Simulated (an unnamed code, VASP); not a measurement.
# PtSe2: VASP beside the unnamed code, part 2 of 2

Wanted: the spread between two codes on one cell, functional and k mesh. The cell is generated by rule, not measured, and may not be a known phase. The cell is taken from a series of runs on this material, whose earlier steps may have relaxed, scaled, displaced or heated it; both programs get it as it stands.

VASP 6.6.1 and the unnamed code.

So far. Step 2 (VASP: single point, LDA, pair 1): The run ends at a pressure of 0.26 GPa, with forces up to 0.028 eV/Å. Step 3 (unnamed code: single point, LDA, pair 1): The run ends at a pressure of -0.01 GPa, with forces up to 0.022 eV/Å.

## 5. VASP: single point, LDA, pair 2

Level of this step: LDA; plane waves and PAW (Pt, Se); invented cell (VASP).

With cell and atoms fixed, the geometry can't cause a difference; cores, projectors, grids and the points listed under the comparison can.

INCAR reads:

```
SYSTEM = PtSe2
PREC = Accurate
ENCUT = 500
EDIFF = 1E-06
NELM = 120
ISMEAR = 1
SIGMA = 0.2
LREAL = .FALSE.
ALGO = Normal
GGA = PW92
NBANDS = 56
LASPH = .TRUE.
LORBIT = 11
LWAVE = .FALSE.
LCHARG = .FALSE.
ISIF = 2
GGA_COMPAT = .FALSE.
KPAR = 2
```

POSCAR reads:

```
PtSe2
1.0
    0.0000000000      0.0000000000      3.9630057640
    5.6340289577      0.0000000000      0.0000000000
    0.0000000000     11.2680579154      0.0000000000
Pt Se
4 8
Direct
    0.0000000000      0.0000000000      0.0000000000
    0.0000000000      0.0000000000      0.5000000000
    0.5000000000      0.4977586063      0.2510047378
    0.5000000000      0.5022413937      0.7489952622
    0.0000000000      0.3148237179      0.1523920563
    0.0000000000      0.3049191300      0.6574793677
    0.0000000000      0.6950808700      0.3425206323
    0.0000000000      0.6851762821      0.8476079437
    0.5000000000      0.8103268361      0.0954733588
    0.5000000000      0.8094160119      0.5946552173
    0.5000000000      0.1905839881      0.4053447827
    0.5000000000      0.1896731639      0.9045266412
```

KPOINTS reads:

```
Automatic mesh
0
Gamma
10 6 4
0 0 0
```

The projector-augmented-wave data sets are Pt and Se (LDA family, release 64).

Started as:

```console
mpirun -np 2 vasp_std
```

Numbers of over 12 decimals in the logs are rounded to 6 here.

Output:

```text
[banner, memory and clock lines left out]
running    2 mpi-ranks, on    1 nodes
[...]
[... a notice as in an earlier step ...]

 LDA part: xc-table for (Slater(with rela. corr.)+PW92), standard interpolation
 POSCAR, INCAR and KPOINTS ok, starting setup
[...]
entering main loop
       N       E                     dE             d eps       ncg     rms          rms(c)
DAV:   2    -0.300202184434E+02   -0.53753E+03   -0.51864E+03 11048   0.262E+02
DAV:   3    -0.673718963975E+02   -0.37352E+02   -0.36111E+02 11176   0.662E+01
DAV:   4    -0.681458810209E+02   -0.77398E+00   -0.76992E+00 10912   0.101E+01
DAV:   5    -0.681616636452E+02   -0.15783E-01   -0.15774E-01 11144   0.135E+00    0.279E+01
[...]
DAV:  13    -0.642100289223E+02    0.53786E-04   -0.48122E-04 10672   0.825E-02    0.360E-02
DAV:  14    -0.642100196198E+02    0.93025E-05   -0.83728E-05 10432   0.412E-02    0.138E-02
DAV:  15    -0.642100192389E+02    0.38087E-06   -0.82944E-06 10592   0.163E-02
   1 F= -.64210019E+02 E0= -.64204169E+02  d E =-.175513E-01
```

OUTCAR, selected parts (step 5):

```text
  Total        0.3612443      0.3576027      0.3334033     -0.0683475      0.0000000      0.0000000
  in kB        2.3004814      2.2772910      2.1231843     -0.4352515      0.0000000      0.0000000
  external PRESSURE =       2.2336522 kB  Pullay stress =       0.0000000 kB

 POSITION                                       TOTAL-FORCE (eV/Angst)
 -----------------------------------------------------------------------------------
      0.00000      0.00000      0.00000         0.000000      0.000000     -0.000000
      0.00000      5.63403      0.00000         0.000000      0.000000     -0.000000
      2.80439      2.82834      1.98150        -0.127129      0.100273     -0.000000
      2.82964      8.43972      1.98150         0.127129     -0.100273     -0.000000
      1.77373      1.71716      0.00000         0.099028     -0.121022      0.000000
      1.71792      7.40852      0.00000        -0.117189      0.092028     -0.000000
      3.91611      3.85954      0.00000         0.117189     -0.092028     -0.000000
      3.86030      9.55090      0.00000        -0.099028      0.121022     -0.000000
      4.56540      1.07580      1.98150        -0.011374      0.041211     -0.000000
      4.56027      6.70061      1.98150        -0.027275      0.000309     -0.000000
      1.07376      4.56745      1.98150         0.027275     -0.000309     -0.000000
      1.06862     10.19226      1.98150         0.011374     -0.041211      0.000000
 -----------------------------------------------------------------------------------
    total drift:                                0.000000      0.000000      0.000000

  FREE ENERGIE OF THE ION-ELECTRON SYSTEM (eV)
  ---------------------------------------------------
  free  energy   TOTEN  =       -64.2100192389 eV

  energy  without entropy=      -64.1924679474  energy(sigma->0) =      -64.20416881

[... 1 part as in an earlier step ...]

[... 2 further parts left out ...]
[key lines of the parts left out:]
E-fermi :   5.4977
```

The run ends at a pressure of 0.22 GPa, with forces up to 0.16 eV/Å.

## 6. The unnamed code: single point, LDA, pair 2

The same cell, functional (in two slightly different forms), mesh and smearing now go to the unnamed code, which takes its cutoff from its data sets.

The cell is taken from a series of runs on this material, whose earlier steps may have relaxed, scaled, displaced or heated it; both programs get it as it stands.

input.yaml reads:

```yaml
crystal:
  lattice:
    - [0.0, 0.0, 3.963005764]
    - [5.6340289577, 0.0, 0.0]
    - [0.0, 11.2680579154, 0.0]
  atoms:
    - { symbol: Pt, position: [0.0, 0.0, 0.0] }
    - { symbol: Pt, position: [0.0, 0.0, 0.5] }
    - { symbol: Pt, position: [0.5, 0.4977586063, 0.2510047378] }
    - { symbol: Pt, position: [0.5, 0.5022413937, 0.7489952622] }
    - { symbol: Se, position: [0.0, 0.3148237179, 0.1523920563] }
    - { symbol: Se, position: [0.0, 0.30491913, 0.6574793677] }
    - { symbol: Se, position: [0.0, 0.69508087, 0.3425206323] }
    - { symbol: Se, position: [0.0, 0.6851762821, 0.8476079437] }
    - { symbol: Se, position: [0.5, 0.8103268361, 0.0954733588] }
    - { symbol: Se, position: [0.5, 0.8094160119, 0.5946552173] }
    - { symbol: Se, position: [0.5, 0.1905839881, 0.4053447827] }
    - { symbol: Se, position: [0.5, 0.1896731639, 0.9045266412] }
kpoints:
  mp_grid: { grid: [10, 6, 4] }
hamiltonian:
  xc: lda
scf:
  occupations: { method: methfessel_paxton, width: 0.2 }
output:
  forces: true
  stress: true
  eigenvalues: true
```

Started as:

```console
dft run input.yaml --threads 8 --pin off --max-ram 14336MiB --backend cpu --events-out ev --progress --plain --runs-dir out
```

Output:

```text
[...]
Crystal: 12 atoms, lattice volume = 251.590 Å³
Basis set: ecut = 420 eV, 4919 PW (Γ)
Bands: 120, of which v1, the nominal top of the filled ones, is band 100 counted from 1 (99 counted from 0)
Symmetry: 4 space group operations
[...]
k-points: 84 of 240
[...]
k-point 0: bands = [... 96 lower, 11.1518, 11.1676, 11.9987, 12.0064, 12.2812, 13.9119, 13.9209, 13.9630, ... 16 higher]
  k-point 1: bands = [... 96 lower, 11.0742, 11.4618, 11.6325, 12.1554, 12.2279, 13.3844, 13.8777, 14.0427, ... 16 higher]
  k-point 2: bands = [... 96 lower, 11.0263, 11.0432, 11.8142, 11.8604, 12.7188, 12.7980, 13.9767, 14.0018, ... 16 higher]
  k-point 83: bands = [... 96 lower, 11.0622, 11.1457, 11.1721, 11.2299, 11.7176, 11.7399, 11.7417, 11.7469, ... 16 higher]
[key lines of the parts left out:]
SCF converged after 8 iterations
Free energy (F): -92046.949318 eV
Fermi energy:    11.755356 eV
P = ⅓ Tr σ = -0.0349 GPa (-0.349 kbar)
```

Wall time 32 s (8 threads of Arm Neoverse N1, shared host); peak memory 2.4 GiB.

The run ends at a pressure of -0.03 GPa, with forces up to 0.17 eV/Å.

## 7. Differences

What differs besides the data sets and the points named for the pairs above, as far as they apply: the data sets hold 200 valence electrons in the unnamed code (on its default PAW (the set named soft_2) files) and 88 in VASP. Total energies have different zeros and are not compared.

Compared:

| quantity | unnamed code | VASP | difference |
| --- | --- | --- | --- |
| pressure (GPa) | -0.03 | 0.22 | -0.26 |

Forces on 8 of the 12 atoms, those with the largest forces and the largest differences (eV/Å; atoms numbered as in POSCAR):

| atom | unnamed code x, y, z | VASP x, y, z |
| --- | --- | --- |
| Pt3 | -0.130, 0.103, 0.000 | -0.127, 0.100, 0.000 |
| Pt4 | 0.130, -0.103, 0.000 | 0.127, -0.100, 0.000 |
| Se5 | 0.104, -0.118, 0.000 | 0.099, -0.121, 0.000 |
| Se6 | -0.114, 0.097, 0.000 | -0.117, 0.092, 0.000 |
| Se7 | 0.114, -0.097, 0.000 | 0.117, -0.092, 0.000 |
| Se8 | -0.104, 0.118, 0.000 | -0.099, 0.121, 0.000 |
| Se9 | -0.006, 0.036, 0.000 | -0.011, 0.041, 0.000 |
| Se12 | 0.006, -0.036, 0.000 | 0.011, -0.041, 0.000 |

The forces differ by 3.1 meV/Å r.m.s., which is 4.8 % of the r.m.s. force of 0.065 eV/Å (both taken over all components).

## 8. Summary of results

```json
{"difference in pressure (single point, LDA, pair 1)": "-0.27 GPa", "r.m.s. force difference (single point, LDA, pair 2)": "3.1 meV/Å"}
```

In words: The difference in pressure is -0.27 GPa (single point, LDA, pair 1), within the 1 GPa picked in this series as the mark of a large difference. The data sets hold unlike numbers of valence electrons (200 in the unnamed code and 88 in VASP), so part of the differences may come from the potentials. Such differences can come from data sets, numerical settings and the points named under the comparisons, not from the functional's error against experiment.

[Lines on the potential files, build, host, timing and source positions are cut from VASP's logs without a mark.]

[Logs are printed without paths, hosts, clocks, repeated set-up lines and the standing remarks that a program may print on its own settings, such as how far it seeks lower states.]

[Hosts, paths, dates, database ids (printed as entryN), source tags and the programs' standing remarks are cut or masked in the printed files.]

[VASP runs that did not converge can be left out without a line of their own.]
